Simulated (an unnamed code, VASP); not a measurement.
# Cross-check of Nb (Nb wire along [110], 33 atoms a period) between VASP and the unnamed code, part 2 of 2

One calculation is typed for both programs; each brings its own data sets. How far apart do they land? Of the first pair: The structure shown is the start of the unnamed-code relaxation below; VASP solves that cell, so the two are compared at the walk's first step.

VASP 6.6.1 and the unnamed code.

So far. Step 4 (Differences): The forces differ by 3.4 meV/Å r.m.s., which is 0.5 % of the r.m.s. force of 0.711 eV/Å (both taken over all components). Step 5 (unnamed code: relaxation, PBE): This is the run of step 2 again, met here at its other cell.

### 6. VASP: single point, PBE, cell relaxed in part, pair 2

Level of this step: PBE; plane waves and PAW (Nb_sv) (VASP).

The same cell, functional, mesh and smearing now go to VASP, with its own data sets.

Contents of INCAR:

```
SYSTEM = Nb
PREC = Accurate
ENCUT = 500
EDIFF = 1E-06
NELM = 120
ISMEAR = -1
SIGMA = 0.05
LREAL = Auto
ALGO = Normal
GGA = PE
NBANDS = 248
LASPH = .TRUE.
LORBIT = 11
LWAVE = .FALSE.
LCHARG = .FALSE.
ISIF = 2
GGA_COMPAT = .FALSE.
KPAR = 4
```

Contents of POSCAR:

```
Nb
1.0
   20.0400000000      0.0000000000      0.0000000000
    0.0000000000     16.1620000000      0.0000000000
    0.0000000000      0.0000000000      4.4988464738
Nb
33
Direct
    0.1819957289      0.5000000000      0.0000000000
    0.2503424297      0.6346422961      0.0000000000
    0.3332974763      0.5000000000      0.0000000000
    0.3418828760      0.7774868757      0.0000000000
    0.4161564684      0.6436643344      0.0000000000
    0.5000000000      0.5000000000      0.0000000000
    0.5000000000      0.7895044828      0.0000000000
    0.5838435316      0.6436643344      0.0000000000
    0.6667025237      0.5000000000      0.0000000000
    0.6581171240      0.7774868757      0.0000000000
    0.7496575703      0.6346422961      0.0000000000
    0.8180042711      0.5000000000      0.0000000000
    0.2537975572      0.5000000000      0.5000000000
    0.3343541899      0.3512791918      0.5000000000
    0.3343541899      0.6487208082      0.5000000000
    0.4187494008      0.2116544075      0.5000000000
    0.4169826247      0.5000000000      0.5000000000
    0.4187494008      0.7883455925      0.5000000000
    0.5000000000      0.3534913922      0.5000000000
    0.5000000000      0.6465086078      0.5000000000
    0.5812505992      0.2116544075      0.5000000000
    0.5830173753      0.5000000000      0.5000000000
    0.5812505992      0.7883455925      0.5000000000
    0.6656458101      0.3512791918      0.5000000000
    0.6656458101      0.6487208082      0.5000000000
    0.7462024428      0.5000000000      0.5000000000
    0.2503424297      0.3653577039      0.0000000000
    0.3418828760      0.2225131243      0.0000000000
    0.4161564684      0.3563356656      0.0000000000
    0.5000000000      0.2104955172      0.0000000000
    0.5838435316      0.3563356656      0.0000000000
    0.6581171240      0.2225131243      0.0000000000
    0.7496575703      0.3653577039      0.0000000000
```

Contents of KPOINTS:

```
Automatic mesh
0
Gamma
1 1 18
0 0 0
```

Potentials, in the order of the species: Nb_sv (PBE family, release 64).

Run with:

```
$ mpirun -np 4 vasp_std
```

The log of the run:

```text
[... set-up lines as in an earlier step ...]
 entering main loop
       N       E                     dE             d eps       ncg     rms          rms(c)
DAV:   1     0.535907551669E+04    0.53591E+04   -0.23387E+05  6152   0.158E+03
DAV:   2     0.236133611507E+03   -0.51229E+04   -0.50023E+04  5920   0.663E+02
DAV:   3    -0.275660516195E+03   -0.51179E+03   -0.49599E+03  7768   0.134E+02
DAV:   4    -0.342099201864E+03   -0.66439E+02   -0.64737E+02  9208   0.431E+01
[...]
DAV:  33    -0.309995736938E+03   -0.16865E-05   -0.23619E-07  3192   0.161E-03    0.111E-03
DAV:  34    -0.309995738849E+03   -0.19113E-05   -0.30915E-07  3272   0.166E-03    0.561E-04
DAV:  35    -0.309995739181E+03   -0.33206E-06   -0.17439E-07  3136   0.128E-03
   1 F= -.30999574E+03 E0= -.30982963E+03  d E =-.332213E+00
```

From OUTCAR (step 6):

```text
  Total       -1.3337000     -2.6654539     -1.0315433      0.0000000      0.0000000      0.0000000
  in kB       -1.4664752     -2.9308107     -1.1342376      0.0000000      0.0000000      0.0000000
  external PRESSURE =      -1.8438412 kB  Pullay stress =       0.0000000 kB

 POSITION                                       TOTAL-FORCE (eV/Angst)
 -----------------------------------------------------------------------------------
      3.64719      8.08100      0.00000         0.000018      0.000000     -0.000000
      5.01686     10.25709      0.00000         0.021462     -0.021530     -0.000000
      6.67928      8.08100      0.00000        -0.003026      0.000000     -0.000000
      6.85133     12.56574      0.00000         0.008404     -0.022761      0.000000
      8.33978     10.40290      0.00000         0.003937      0.008017     -0.000000
     10.02000      8.08100      0.00000        -0.000000      0.000000     -0.000000
     10.02000     12.75997      0.00000        -0.000000     -0.022590     -0.000000
     11.70022     10.40290      0.00000        -0.003937      0.008017      0.000000
     13.36072      8.08100      0.00000         0.003026      0.000000     -0.000000
     13.18867     12.56574      0.00000        -0.008404     -0.022761     -0.000000
     15.02314     10.25709      0.00000        -0.021462     -0.021530     -0.000000
     16.39281      8.08100      0.00000        -0.000018      0.000000     -0.000000
      5.08610      8.08100      2.24942         0.015890      0.000000     -0.000000
      6.70046      5.67737      2.24942        -0.007174      0.002980     -0.000000
[...]
-----------------------------------------------------------------------------------
    total drift:                               -0.000000     -0.000000     -0.000000

  FREE ENERGIE OF THE ION-ELECTRON SYSTEM (eV)
  ---------------------------------------------------
  free  energy   TOTEN  =      -309.9957391814 eV

  energy  without entropy=     -309.6635263352  energy(sigma->0) =     -309.82963276

[... 1 part as in an earlier step ...]

[... 2 further parts left out ...]
[key lines of the parts left out:]
E-fermi :   2.6031
```

### 7. Comparison

What differs besides the data sets and the points named for the pairs above, as far as they apply: the cutoff is 420 eV in the unnamed code and 500 eV in VASP (PREC = Accurate, projectors in real space); the unnamed code's pressure holds a Pulay correction, VASP's none. Total energies have different zeros and are not compared.

Both answers:

```
      quantity  unnamed  VASP  difference
pressure (GPa)   -0.04  -0.18       +0.15
```

The largest component of a force difference here is 14 meV/Å.

### 8. Results

```json
{"r.m.s. force difference (single point, PBE, start cell, pair 1)": "0.47 % of the r.m.s. force", "difference in pressure (single point, PBE, cell relaxed in part, pair 2)": "0.15 GPa", "r.m.s. force difference (single point, PBE, cell relaxed in part, pair 2)": "6.1 meV/Å"}
```

In words: The r.m.s. force difference is 6.1 meV/Å (single point, PBE, cell relaxed in part, pair 2), within the 12 meV/Å picked in this series as the mark of a large difference. Such differences can come from data sets, numerical settings and the points named under the comparisons, not from the functional's error against experiment.

[Lines on the potential files, build, host, timing and source positions are cut from VASP's logs without a mark.]

[Logs are printed without paths, hosts, clocks, repeated set-up lines and the standing remarks that a program may print on its own settings, such as how far it seeks lower states.]

[Hosts, paths, dates, database ids (printed as entryN), source tags and the programs' standing remarks are cut or masked in the printed files.]

[VASP runs that did not converge can be left out without a line of their own.]
